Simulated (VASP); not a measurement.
All values below come from optB86b-vdW, VASP's PBE PAW potentials (set 64) (plane waves; VASP).

Input for VASP

**KPOINTS**
```
K-points
0
Gamma
  7 7 7
0 0 0
```

File POSCAR:
```
SrTe
1
    0.0000000000     3.3264399195     3.3264399195
    3.3264399195     0.0000000000     3.3264399195
    3.3264399195     3.3264399195     0.0000000000
Sr Te
1 1
Direct
  0.0000000000   1.0000000000   0.0000000000
  0.5000000000   0.5000000000   0.5000000000
```

INCAR:
```
# general
SYSTEM  =SrTe
PREC    =Accurate
ENCUT   =520   # plane-wave cut-off (eV)
LREAL   =.False.   # projection in real space or not
LASPH   =.True.

# electronic loop
EDIFF   =1E-7   # SCF stop (eV)
NELM    =100
ALGO    =Normal   # blocked Davidson
LMAXMIX =4   # l cut-off of mixed one-centre charges

# smearing
ISMEAR  =0   # Gaussian
SIGMA   =0.05   # width (eV)

# functional
GGA     =MK
LUSE_VDW=.True.
AGGAC   =0.0
PARAM1  =0.1234
PARAM2  =1.0

# ions
ISIF    =2   # forces and stress, cell fixed

# output
LWAVE   =.False.
LCHARG  =.False.
```

POTCAR, in this order: Sr_sv Te (PBE.64 set). Program: vasp_std.

Output

File OSZICAR:
```
       N       E                     dE             d eps       ncg     rms          rms(c)
DAV:   1     0.773276912540E+02    0.77328E+02   -0.70334E+03   480   0.116E+03
DAV:   2     0.255574462569E+00   -0.77072E+02   -0.72727E+02   576   0.206E+02
DAV:   3    -0.421360234168E+01   -0.44692E+01   -0.44206E+01   680   0.451E+01
DAV:   4    -0.443536154034E+01   -0.22176E+00   -0.22155E+00   756   0.914E+00
DAV:   5    -0.443795754993E+01   -0.25960E-02   -0.25959E-02   652   0.904E-01    0.157E+01
DAV:   6    -0.432675270320E+01    0.11120E+00   -0.22206E-01   588   0.262E+00    0.947E+00
DAV:   7    -0.433086346129E+01   -0.41108E-02   -0.24174E-01   676   0.314E+00    0.924E-01
DAV:   8    -0.432975030178E+01    0.11132E-02   -0.30107E-02   580   0.873E-01    0.273E-01
DAV:   9    -0.433008153917E+01   -0.33124E-03   -0.10941E-03   620   0.254E-01    0.748E-02
DAV:  10    -0.433025847608E+01   -0.17694E-03   -0.15098E-04   556   0.878E-02    0.207E-02
DAV:  11    -0.433028973907E+01   -0.31263E-04   -0.36989E-05   620   0.438E-02    0.249E-02
DAV:  12    -0.433029046995E+01   -0.73088E-06   -0.21438E-06   660   0.742E-03    0.483E-03
DAV:  13    -0.433029062349E+01   -0.15354E-06   -0.53290E-07   616   0.410E-03    0.151E-03
DAV:  14    -0.433029061033E+01    0.13160E-07   -0.34687E-08   408   0.118E-03
   1 F= -.43302906E+01 E0= -.43302906E+01  d E =-.362197E-12
```

OUTCAR:
```
------------------------ aborting loop because EDIFF is reached ----------------------------------------
  FORCE on cell =-STRESS in cart. coord.  units (eV):
  Direction    XX          YY          ZZ          XY          YZ          ZX
  --------------------------------------------------------------------------------------
  Total        0.0041538      0.0041538      0.0041538      0.0000000      0.0000000     -0.0000000
  in kB        0.0904034      0.0904034      0.0904034      0.0000000      0.0000000     -0.0000000
  external PRESSURE =       0.0904034 kB  Pullay stress =       0.0000000 kB
  volume of cell :       73.62
      direct lattice vectors                 reciprocal lattice vectors
     0.000000000  3.326439919  3.326439919    -0.150310846  0.150310846  0.150310846
     3.326439919  0.000000000  3.326439919     0.150310846 -0.150310846  0.150310846
     3.326439919  3.326439919  0.000000000     0.150310846  0.150310846 -0.150310846
 POSITION                                       TOTAL-FORCE (eV/Angst)
 -----------------------------------------------------------------------------------
      0.00000      0.00000      0.00000        -0.000000     -0.000000     -0.000000
      3.32644      3.32644      3.32644         0.000000      0.000000      0.000000
 -----------------------------------------------------------------------------------
    total drift:                                0.000000      0.000000      0.000000
  FREE ENERGIE OF THE ION-ELECTRON SYSTEM (eV)
  ---------------------------------------------------
  free  energy   TOTEN  =        -4.3302906103 eV

  energy  without entropy=       -4.3302906103  energy(sigma->0) =       -4.33029061
```
(Selected blocks of OUTCAR.)

The compound is SrTe in the rock salt structure. It was relaxed first.
